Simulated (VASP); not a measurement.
# Bi2Te2ICl (P4mm) in VASP: further runs, part 2 of 2

VASP 6.6.1.

## (3) Single point, PBE

The input, INCAR:

```
ALGO = Normal
EDIFF = 1E-6
ENCUT = 520
GGA = PE
ISIF = 2
ISMEAR = 0
LASPH = T
LCHARG = T
LELF = T
LREAL = F
LVHAR = T
LWAVE = F
NBANDS = 37
NELM = 80
PREC = Accurate
SIGMA = 0.01
```

The input, KPOINTS:

```
k-points
0
Gamma
  6 6 4
```

The input, POSCAR:

```
Bi2Te2ICl
1.0
    6.0181429844      0.0000000000      0.0000000000
    0.0000000000      6.0181429844      0.0000000000
    0.0000000000      0.0000000000      6.8151023526
Bi I Cl Te
2 1 1 2
Direct
    0.5000000000      0.5000000000      0.8447594279
    0.0000000000      0.0000000000      0.1338074969
    0.0000000000      0.0000000000      0.5563336173
    0.5000000000      0.5000000000      0.4754764340
    0.0000000000      0.5000000000     -0.0051884880
    0.5000000000      0.0000000000     -0.0051884880
```

Potentials or basis: VASP PAW PBE potentials, release 64 (Bi_d, I, Cl, Te).

Launch:

```console
$ cat potpaw_PBE.64/Bi_d/POTCAR potpaw_PBE.64/I/POTCAR potpaw_PBE.64/Cl/POTCAR potpaw_PBE.64/Te/POTCAR > POTCAR
$ mpirun -np 1 vasp_std > vasp.out
```

OUTCAR:

```text
EDIFF = 1E-6
   ENCUT = 520
   GGA = PE
   ISIF = 2
   ISMEAR = 0
   LASPH = T
   LREAL = F
   NELM = 80
   PREC = Accurate

 ion  position               nearest neighbor table
   1  0.500  0.500  0.845-   4 2.52   5 3.18   6 3.18   6 3.18   5 3.18
   2  0.000  0.000  0.134-   3 2.88   5 3.15   6 3.15   5 3.15   6 3.15
   3  0.000  0.000  0.556-   2 2.88
   4  0.500  0.500  0.475-   1 2.52
   5  0.000  0.500  0.995-   2 3.15   2 3.15   1 3.18   1 3.18
   6  0.500  0.000  0.995-   2 3.15   2 3.15   1 3.18   1 3.18
[... 1168 lines left out ...]
  -------------------------------------------------------------------------------------
  Total       -0.0386277     -0.0386277     -0.0435871      0.0000000      0.0000000      0.0000000
  in kB       -0.2507333     -0.2507333     -0.2829247      0.0000000      0.0000000      0.0000000
  external PRESSURE =      -0.2614638 kB  Pullay stress =       0.0000000 kB

 VOLUME and BASIS-vectors are now :
 -----------------------------------------------------------------------------
  energy-cutoff  :      520.00
  volume of cell :      246.83
      direct lattice vectors                 reciprocal lattice vectors
     6.018142984  0.000000000  0.000000000     0.166164214  0.000000000  0.000000000
     0.000000000  6.018142984  0.000000000     0.000000000  0.166164214  0.000000000
     0.000000000  0.000000000  6.815102353     0.000000000  0.000000000  0.146732939

 POSITION                                       TOTAL-FORCE (eV/Angst)
 -----------------------------------------------------------------------------------
      3.00907      3.00907      5.75712        -0.000000      0.000000      0.000426
      0.00000      0.00000      0.91191        -0.000000     -0.000000     -0.005198
      0.00000      0.00000      3.79147         0.000000     -0.000000      0.000268
      3.00907      3.00907      3.24042        -0.000000     -0.000000      0.005028
      0.00000      3.00907      6.77974        -0.000000     -0.000000     -0.000262
      3.00907      0.00000      6.77974        -0.000000     -0.000000     -0.000262
 -----------------------------------------------------------------------------------
    total drift:                                0.000000      0.000000     -0.001719

  FREE ENERGIE OF THE ION-ELECTRON SYSTEM (eV)
  ---------------------------------------------------
  free  energy   TOTEN  =       -19.3339452190 eV

  energy  without entropy=      -19.3339452190  energy(sigma->0) =      -19.33394522
```

stdout:

```text
POSCAR found type information on POSCAR BiI ClTe
 POSCAR found :  4 types and       6 ions
 scaLAPACK will be used
 LDA part: xc-table for (Slater+PW92), standard interpolation
 POSCAR, INCAR and KPOINTS ok, starting setup
 FFT: planning ... GRIDC
 FFT: planning ... GRID_SOFT
 FFT: planning ... GRID
 WAVECAR not read
 entering main loop
```

It took 3.6 min on 1 thread of Intel Xeon Platinum 8488C (Sapphire Rapids), shared host; peak memory 0.52 GiB.

What came out:

* Free energy: -19.3339 eV
* Pressure: 0.0 GPa
* Largest force: 0.005 eV/Å
* Band gap on the k mesh: 0.64 eV (least direct gap 0.85 eV)

Forces on the atoms (eV/Å):
```
Bi   0.000  0.000  0.000
Bi   0.000  0.000 -0.005
I    0.000  0.000  0.000
Cl   0.000  0.000  0.005
Te   0.000  0.000  0.000
Te   0.000  0.000  0.000
```

Caveat: spin-orbit coupling is left out, which moves the levels of the heavy elements.

## (4) Single point, PBEsol

The input, INCAR:

```
SYSTEM = Bi2Te2ICl
PREC = Accurate
ENCUT = 520
EDIFF = 1E-6
ISMEAR = 0
SIGMA = 0.01
LREAL = .False.
LASPH = .True.
NELM = 100
ALGO = Normal
ISIF = 2
LWAVE = .False.
LCHARG = .True.
GGA = PS
LELF = .True.
LVHAR = .True.
NBANDS = 37
```

The input, KPOINTS:

```
Automatic mesh
0
Gamma
  6 6 4
  0 0 0
```

POSCAR is that of step 3.

Launch:

```console
$ cat potpaw_PBE.64/Bi_d/POTCAR potpaw_PBE.64/I/POTCAR potpaw_PBE.64/Cl/POTCAR potpaw_PBE.64/Te/POTCAR > POTCAR
$ mpirun -np 1 vasp_std > vasp.out
```

Wall time 3.4 min (1 thread of Intel Xeon Platinum 8488C (Sapphire Rapids), shared host); peak memory 0.52 GiB.

The run converged. Its results:

| Item | Value |
| --- | --- |
| Free energy | -20.9466 eV |
| Pressure | -1.6 GPa |
| Largest force | 0.222 eV/Å |
| Band gap on the k mesh | 0.60 eV (least direct gap 0.79 eV) |

Forces on the atoms (eV/Å):
```
Bi   0.000  0.000 -0.081
Bi   0.000  0.000 -0.008
I    0.000  0.000 -0.079
Cl   0.000  0.000  0.222
Te   0.000  0.000 -0.027
Te   0.000  0.000 -0.027
```

Stress tensor (GPa, compression positive):
```
-1.60  0.00  0.00
 0.00 -1.60  0.00
 0.00  0.00 -1.70
```

Levels at points of the mesh, in eV from the valence-band top:
```csv
k point,band 26,band 27,band 28,band 29,band 30,band 31
"(0.00, 0.00, 0.00)",-0.90,-0.61,-0.54,2.19,2.19,2.56
"(0.50, 0.00, 0.00)",-1.05,-0.20,-0.19,1.80,1.84,2.89
"(0.50, 0.50, 0.00)",-0.34,-0.30,0.00,1.02,1.02,1.99
"(0.00, 0.00, 0.50)",-1.20,-1.20,-0.61,1.35,2.27,2.83
"(0.50, 0.00, 0.50)",-1.03,-0.22,0.00,0.92,1.10,2.43
"(0.50, 0.50, 0.50)",-0.72,-0.34,-0.30,0.66,0.66,1.72
```

Caveat: the PAW data sets were made with another functional, which shifts forces and pressure a little; spin-orbit coupling is left out, which moves the levels of the heavy elements. A k mesh can miss the band edges.

## (5) The runs side by side

```csv
level,smearing,gap on the mesh (eV),pressure (GPa),largest force (eV/Å)
PBE,gaussian 0.03 eV,0.64,0.0,0.01
PBE,gaussian 0.01 eV,0.64,0.0,0.01
PBEsol,gaussian 0.01 eV,0.60,-1.6,0.22
```

Alike in all rows: task single point; potentials or basis VASP PAW PBE potentials, release 64 (Bi_d, I, Cl, Te); no spin polarisation; cell a = 6.018, b = 6.018, c = 6.815 Å, 6 atoms; k mesh 6 × 6 × 4; cutoff (eV) 520.

On the cell as given the gap runs from 0.60 eV (PBEsol) to 0.64 eV (PBE). The pressure there spans -1.6 GPa (PBEsol) to 0.0 GPa (PBE); a positive pressure means that this level wants a larger cell, a negative one a smaller.

Caveats: spin-orbit coupling is left out, which moves the levels of the heavy elements; the PAW data sets were made with another functional, which shifts forces and pressure a little (at least some runs).

Total energies depend on the potentials used, so only differences within one code and one set of settings carry meaning.
